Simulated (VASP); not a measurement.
```xyz
3
Lattice="2.1981 -3.9243 0.0000 2.1981 3.9243 0.0000 0.0000 0.0000 5.9641" Properties=species:S:1:pos:R:3 pbc="T T T"
Te     0.5781     1.0321     3.9761
Te     3.2399     0.0000     0.0000
Te     0.6366    -1.0321     1.9880
```

The base run (VASP): PBE GGA, plane waves, VASP's PBE PAW potentials (set 64). Run with 400 eV cut-off, 5×5×4 Γ-centred mesh, Gaussian smearing of 0.050 eV, potentials Te.

One setting is varied; ΔE counts from the most expensive setting. The base run took about 20 core-seconds. The timings are rough (shared machines, no repeats); factors under 2 mean little.

The pressure holds a Pulay error that falls with the cut-off, as the column shows.

| setting | cost over the base run | electronic steps | ΔE (meV/atom) | pressure (GPa) |
|---|---|---|---|---|
| ENCUT = 150 | about 1/3 | 12 | 4.0 | 1.09 |
| ENCUT = 250 | about 1/2 | 12 | 0.5 | 1.31 |
| ENCUT = 350 | within a factor of 2 | 12 | 0.2 | 1.31 |
| base run | reference | 12 | 0.1 | 1.31 |
| ENCUT = 550 | within a factor of 2 | 12 | 0.0 | 1.32 |
| ENCUT = 600 | within a factor of 2 | 12 | 0.0 | 1.32 |
| ENCUT = 800 | about 3 times | 12 | 0.0 | 1.32 |

Left out are runs that failed, have no time on record or changed the cell.

The compound is Te in the trig structure. The cell was not relaxed at this level, it is distorted from the ideal structure.
